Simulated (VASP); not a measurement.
Level of theory: vdW-DF2, VASP's PBE PAW potentials (set 64) (plane waves; VASP).

The input files of a VASP run:

POSCAR:
```
TiS2
1
    1.6676333002    -2.8884259531     0.0000000000
    1.6676333002     2.8884259531     0.0000000000
   -0.0000000000    -0.0000000000     5.7211368701
Ti S
1 2
Direct
  0.0000000000   0.0000000000   0.0000000000
  0.3333330000   0.6666670000   0.2511289507
  0.6666670000   0.3333330000   0.7488710493
```

**KPOINTS**
```
Automatic mesh
0
Gamma
10 10 5
0 0 0
```

### INCAR
```
AGGAC=0.0
ALGO=Normal
EDIFF=1E-6
EDIFFG=-0.02
ENCUT=520
GGA=ML
IBRION=2
ISIF=3
ISMEAR=1
LASPH=.TRUE.
LCHARG=.FALSE.
LMAXMIX=4
LREAL=.FALSE.
LUSE_VDW=.TRUE.
LWAVE=.FALSE.
NELM=100
NSW=60
PREC=Accurate
SIGMA=0.1
SYSTEM=TiS2
ZAB_VDW=-1.8867
```

POTCAR, in this order: Ti_sv S (PBE.64 set). Program: vasp_std.

The resulting files:

**OUTCAR**
```
 ion  position               nearest neighbor table
   1  0.000  0.000  0.000-   2 2.40   3 2.40   3 2.40   2 2.40   3 2.40   2 2.40
   2  0.333  0.667  0.251-   1 2.40   1 2.40   1 2.40
   3  0.667  0.333  0.749-   1 2.40   1 2.40   1 2.40
  LATTYP: Found a hexagonal cell.
 ALAT       =     3.3352669024
 C/A-ratio  =     1.7153460390
 Subroutine PRICEL returns:
 Original cell was already a primitive cell.
 Subroutine GETGRP returns: Found 12 space group operations
The static configuration has the point symmetry D_3d.
The dynamic configuration has the point symmetry D_3d.
 Subroutine INISYM returns: Found 12 space group operations
 Subroutine IBZKPT returns following result:
 Found     58 irreducible k-points:

 Following reciprocal coordinates:
            Coordinates               Weight
  0.000000  0.000000  0.000000      1.000000
  0.100000 -0.000000  0.000000      6.000000
  0.200000 -0.000000  0.000000      6.000000
  0.300000  0.000000  0.000000      6.000000
  0.400000  0.000000  0.000000      6.000000
  0.500000  0.000000  0.000000      3.000000
  0.100000  0.100000  0.000000      6.000000
  0.200000  0.100000  0.000000     12.000000
  0.300000  0.100000  0.000000     12.000000
  0.400000  0.100000  0.000000     12.000000
  0.200000  0.200000  0.000000      6.000000
  0.300000  0.200000  0.000000     12.000000
  0.400000  0.200000  0.000000      6.000000
  0.300000  0.300000  0.000000      6.000000
  0.000000  0.000000  0.200000      2.000000
  0.100000 -0.000000  0.200000      6.000000
 -0.000000  0.100000  0.200000      6.000000
  0.200000 -0.000000  0.200000      6.000000
 -0.000000  0.200000  0.200000      6.000000
  0.300000  0.000000  0.200000      6.000000
  0.000000  0.300000  0.200000      6.000000
  0.400000  0.000000  0.200000      6.000000
...
```

OSZICAR:
```
...
DAV:   5    -0.131892047839E+02    0.89176E-06   -0.57279E-06  1808   0.177E-02
   6 F= -.13189205E+02 E0= -.13189358E+02  d E =-.413947E-01
       N       E                     dE             d eps       ncg     rms          rms(c)
DAV:   1    -0.131938346222E+02   -0.46289E-02   -0.34323E-01  1856   0.526E+00    0.491E-01
DAV:   2    -0.131937510136E+02    0.83609E-04   -0.34569E-02  1944   0.137E+00    0.345E-01
DAV:   3    -0.131926970267E+02    0.10540E-02   -0.11758E-02  2544   0.851E-01    0.141E-01
DAV:   4    -0.131923106934E+02    0.38633E-03   -0.23952E-03  2344   0.297E-01    0.827E-02
DAV:   5    -0.131922736911E+02    0.37002E-04   -0.30106E-04  2504   0.142E-01    0.200E-02
DAV:   6    -0.131922721148E+02    0.15763E-05   -0.24740E-05  2504   0.477E-02    0.811E-03
DAV:   7    -0.131922725263E+02   -0.41154E-06   -0.18905E-06  1864   0.119E-02
   7 F= -.13192273E+02 E0= -.13192456E+02  d E =-.306774E-02
       N       E                     dE             d eps       ncg     rms          rms(c)
DAV:   1    -0.131967953705E+02   -0.45233E-02   -0.67085E-01  1856   0.734E+00    0.695E-01
DAV:   2    -0.131964911865E+02    0.30418E-03   -0.67344E-02  1944   0.191E+00    0.477E-01
DAV:   3    -0.131944739535E+02    0.20172E-02   -0.21639E-02  2536   0.117E+00    0.193E-01
DAV:   4    -0.131937626151E+02    0.71134E-03   -0.44337E-03  2312   0.405E-01    0.116E-01
DAV:   5    -0.131936890328E+02    0.73582E-04   -0.60050E-04  2608   0.200E-01    0.278E-02
DAV:   6    -0.131936854909E+02    0.35419E-05   -0.49899E-05  2360   0.678E-02    0.106E-02
DAV:   7    -0.131936863140E+02   -0.82312E-06   -0.44182E-06  2464   0.179E-02
   8 F= -.13193686E+02 E0= -.13193901E+02  d E =-.448153E-02
       N       E                     dE             d eps       ncg     rms          rms(c)
DAV:   1    -0.131980077161E+02   -0.43222E-02   -0.10683E-01  1936   0.362E+00    0.469E-01
DAV:   2    -0.131982803862E+02   -0.27267E-03   -0.71746E-02  2448   0.220E+00    0.412E-01
DAV:   3    -0.131952129347E+02    0.30675E-02   -0.25945E-02  2592   0.108E+00    0.117E-01
DAV:   4    -0.131949996599E+02    0.21327E-03   -0.16756E-03  2424   0.334E-01    0.523E-02
DAV:   5    -0.131950150138E+02   -0.15354E-04   -0.98636E-05  2232   0.821E-02    0.261E-02
DAV:   6    -0.131950244409E+02   -0.94271E-05   -0.43970E-05  2984   0.353E-02    0.178E-02
DAV:   7    -0.131950285830E+02   -0.41421E-05   -0.93241E-06  2064   0.266E-02    0.797E-03
DAV:   8    -0.131950279672E+02    0.61579E-06   -0.18601E-06  1432   0.836E-03
   9 F= -.13195028E+02 E0= -.13195249E+02  d E =-.134165E-02
       N       E                     dE             d eps       ncg     rms          rms(c)
DAV:   1    -0.132249407882E+02   -0.29912E-01   -0.95584E-01  1920   0.108E+01    0.143E+00
DAV:   2    -0.132303786816E+02   -0.54379E-02   -0.70027E-01  2448   0.684E+00    0.128E+00
DAV:   3    -0.131995746227E+02    0.30804E-01   -0.23623E-01  2560   0.329E+00    0.336E-01
DAV:   4    -0.131978407338E+02    0.17339E-02   -0.13137E-02  2368   0.897E-01    0.146E-01
DAV:   5    -0.131979789198E+02   -0.13819E-03   -0.93206E-04  2336   0.212E-01    0.791E-02
DAV:   6    -0.131980512830E+02   -0.72363E-04   -0.43548E-04  2864   0.118E-01    0.467E-02
DAV:   7    -0.131980843258E+02   -0.33043E-04   -0.83555E-05  2168   0.645E-02    0.226E-02
DAV:   8    -0.131980820396E+02    0.22862E-05   -0.23656E-05  2544   0.256E-02    0.106E-02
DAV:   9    -0.131980825989E+02   -0.55935E-06   -0.11827E-06  1088   0.793E-03
  10 F= -.13198083E+02 E0= -.13198279E+02  d E =-.439628E-02
       N       E                     dE             d eps       ncg     rms          rms(c)
DAV:   1    -0.133085381166E+02   -0.11046E+00   -0.37809E+00  1920   0.214E+01    0.296E+00
DAV:   2    -0.133545707447E+02   -0.46033E-01   -0.32147E+00  2496   0.145E+01    0.271E+00
DAV:   3    -0.132057325721E+02    0.14884E+00   -0.95717E-01  2560   0.674E+00    0.635E-01
DAV:   4    -0.131994884867E+02    0.62441E-02   -0.49405E-02  2192   0.146E+00    0.273E-01
DAV:   5    -0.131997795460E+02   -0.29106E-03   -0.80968E-03  2696   0.549E-01    0.181E-01
DAV:   6    -0.131999167594E+02   -0.13721E-03   -0.24596E-03  2776   0.348E-01    0.718E-02
DAV:   7    -0.132000665959E+02   -0.14984E-03   -0.72439E-04  2800   0.161E-01    0.541E-02
DAV:   8    -0.132000544234E+02    0.12173E-04   -0.13107E-04  2424   0.891E-02    0.175E-02
DAV:   9    -0.132000561570E+02   -0.17337E-05   -0.27664E-05  2328   0.309E-02    0.722E-03
DAV:  10    -0.132000550013E+02    0.11557E-05   -0.11191E-06  1088   0.112E-02    0.363E-03
DAV:  11    -0.132000550844E+02   -0.83066E-07   -0.35890E-07   976   0.375E-03
  11 F= -.13200055E+02 E0= -.13200234E+02  d E =-.636877E-02
       N       E                     dE             d eps       ncg     rms          rms(c)
DAV:   1    -0.132009812071E+02   -0.92621E-03   -0.32532E-02  1936   0.198E+00    0.255E-01
DAV:   2    -0.132009863087E+02   -0.51015E-05   -0.20439E-02  2424   0.117E+00    0.222E-01
DAV:   3    -0.132001406196E+02    0.84569E-03   -0.79155E-03  2560   0.587E-01    0.671E-02
DAV:   4    -0.132000718561E+02    0.68763E-04   -0.59890E-04  2472   0.203E-01    0.308E-02
DAV:   5    -0.132000763246E+02   -0.44685E-05   -0.34602E-05  2264   0.524E-02    0.141E-02
DAV:   6    -0.132000792680E+02   -0.29434E-05   -0.13081E-05  2856   0.197E-02    0.106E-02
DAV:   7    -0.132000791180E+02    0.15002E-06   -0.34816E-06  2008   0.175E-02
  12 F= -.13200079E+02 E0= -.13200257E+02  d E =-.639280E-02
       N       E                     dE             d eps       ncg     rms          rms(c)
DAV:   1    -0.132004037411E+02   -0.32447E-03   -0.11863E-02  1928   0.120E+00    0.154E-01
DAV:   2    -0.132004062217E+02   -0.24807E-05   -0.75133E-03  2408   0.711E-01    0.134E-01
DAV:   3    -0.132000952574E+02    0.31096E-03   -0.28602E-03  2544   0.353E-01    0.402E-02
DAV:   4    -0.132000712381E+02    0.24019E-04   -0.21531E-04  2440   0.121E-01    0.187E-02
DAV:   5    -0.132000729409E+02   -0.17028E-05   -0.12786E-05  2312   0.316E-02    0.860E-03
DAV:   6    -0.132000739456E+02   -0.10047E-05   -0.45312E-06  2208   0.119E-02    0.609E-03
DAV:   7    -0.132000737680E+02    0.17756E-06   -0.11330E-06  1184   0.996E-03
  13 F= -.13200074E+02 E0= -.13200252E+02  d E =-.638745E-02
       N       E                     dE             d eps       ncg     rms          rms(c)
DAV:   1    -0.132004070292E+02   -0.33308E-03   -0.76900E-03  1856   0.115E+00    0.117E-01
DAV:   2    -0.132002823037E+02    0.12473E-03   -0.11061E-03  1864   0.371E-01    0.498E-02
DAV:   3    -0.132002492019E+02    0.33102E-04   -0.60099E-04  2504   0.138E-01    0.454E-02
DAV:   4    -0.132002205177E+02    0.28684E-04   -0.21648E-04  2344   0.127E-01    0.147E-02
DAV:   5    -0.132002216086E+02   -0.10909E-05   -0.11024E-05  2352   0.272E-02    0.961E-03
DAV:   6    -0.132002222964E+02   -0.68782E-06   -0.38210E-06  1848   0.114E-02
  14 F= -.13200222E+02 E0= -.13200396E+02  d E =-.148528E-03
       N       E                     dE             d eps       ncg     rms          rms(c)
DAV:   1    -0.132019891339E+02   -0.17675E-02   -0.68906E-02  1856   0.343E+00    0.350E-01
DAV:   2    -0.132009182350E+02    0.10709E-02   -0.99133E-03  1864   0.111E+00    0.149E-01
DAV:   3    -0.132005744367E+02    0.34380E-03   -0.54299E-03  2504   0.415E-01    0.136E-01
DAV:   4    -0.132003606861E+02    0.21375E-03   -0.19765E-03  2344   0.383E-01    0.450E-02
DAV:   5    -0.132003703730E+02   -0.96869E-05   -0.99893E-05  2336   0.828E-02    0.293E-02
DAV:   6    -0.132003779536E+02   -0.75806E-05   -0.37971E-05  3024   0.345E-02    0.150E-02
DAV:   7    -0.132003806758E+02   -0.27222E-05   -0.30866E-06  1648   0.133E-02    0.508E-03
DAV:   8    -0.132003812062E+02   -0.53046E-06   -0.16210E-06  1080   0.780E-03
  15 F= -.13200381E+02 E0= -.13200516E+02  d E =-.307438E-03
```

### OUTCAR
```
------------------------ aborting loop because EDIFF is reached ----------------------------------------
  FORCE on cell =-STRESS in cart. coord.  units (eV):
  Direction    XX          YY          ZZ          XY          YZ          ZX
  --------------------------------------------------------------------------------------
  Total       -0.0494646     -0.0494647     -0.0136068      0.0000000     -0.0000000      0.0000000
  in kB       -1.2452827     -1.2452831     -0.3425538      0.0000000     -0.0000000      0.0000000
  external PRESSURE =      -0.9443732 kB  Pullay stress =       0.0000000 kB
  volume of cell :       63.64
      direct lattice vectors                 reciprocal lattice vectors
     1.759671325 -3.047840547  0.000000000     0.284143972 -0.164050577 -0.000000000
     1.759671325  3.047840547 -0.000000000     0.284143972  0.164050577  0.000000000
    -0.000000000 -0.000000000  5.933128362    -0.000000000  0.000000000  0.168545148
  FREE ENERGIE OF THE ION-ELECTRON SYSTEM (eV)
  ---------------------------------------------------
  free  energy   TOTEN  =       -13.2003812062 eV

  energy  without entropy=      -13.2007843136  energy(sigma->0) =      -13.20051558

 reached required accuracy - stopping structural energy minimisation
```
(Selected blocks of OUTCAR.)

### CONTCAR
```
TiS2
   1.00000000000000
     1.7596713251626483   -3.0478405468685912    0.0000000000000000
     1.7596713251626483    3.0478405468685912   -0.0000000000000000
    -0.0000000000000000   -0.0000000000000000    5.9331283617002555
  Ti              S
     1     2
Direct
     0.0000000000000000    0.0000000000000000    0.0000000000000000
     0.3333330000000032    0.6666669999999968    0.2388654662937686
     0.6666669999999968    0.3333330000000032    0.7611345337062314
```

Energy and stress use the plane-wave basis of the starting cell.

The compound is TiS2 in the 1T layered structure. This run relaxes it. Symmetry was kept, so distortions that lower it aren't found. The start is the result of an earlier pass.
